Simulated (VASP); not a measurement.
VASP runs on CdI2 (space group P-3m1) share one base input (PBE GGA, plane waves, VASP's PBE PAW potentials (set 64)) and change the settings named in each case.

INCAR:
```
ALGO = Normal
EDIFF = 1E-6
ENCUT = 300
GGA = PE
ISIF = 2
ISMEAR = 0
LASPH = T
LCHARG = F
LMAXMIX = 4
LREAL = F
LWAVE = F
NELM = 100
PREC = Accurate
SIGMA = 0.01
SYSTEM = CdI2
```

### POSCAR
```
CdI2
1
    4.2219370000     0.0000000000     0.0000000000
   -2.1109680000     3.6563040000     0.0000000000
    0.0000000000     0.0000000000    28.6703850000
Cd I
4 8
Direct
  0.0000000000   0.0000000000   0.0000000000
  0.6666670000   0.3333330000   0.7499500000
  0.3333330000   0.6666670000   0.2500500000
  0.0000000000   0.0000000000   0.5000000000
  0.0000000000   0.0000000000   0.3091700000
  0.0000000000   0.0000000000   0.6908300000
  0.6666670000   0.3333330000   0.4411000000
  0.3333330000   0.6666670000   0.5589000000
  0.3333330000   0.6666670000   0.8091300000
  0.6666670000   0.3333330000   0.1908700000
  0.6666670000   0.3333330000   0.9411000000
  0.3333330000   0.6666670000   0.0589000000
```

**KPOINTS**
```
kpoints
0
G
5 5 1
```

POTCAR, in this order: Cd I (PBE.64 set). Program: vasp_std.

Problem. The input is changed, and against the base run the energy per atom (σ→0) stays essentially unchanged; the pressure falls by 1.50 GPa. What was changed between the two runs?
A) ISYM = 0
B) EDIFF = 1E-01
C) KPOINTS 7×7×1 Γ-centred mesh
D) ENCUT = 525

Solution. B, EDIFF = 1E-01

At this cut-off the stress carries a Pulay error, which pulls relaxed volumes low.

The structure comes from a computed database's CdI2 entry; how it stands against other phases isn't given here. The cell was not relaxed at this level, and it may have been scaled.
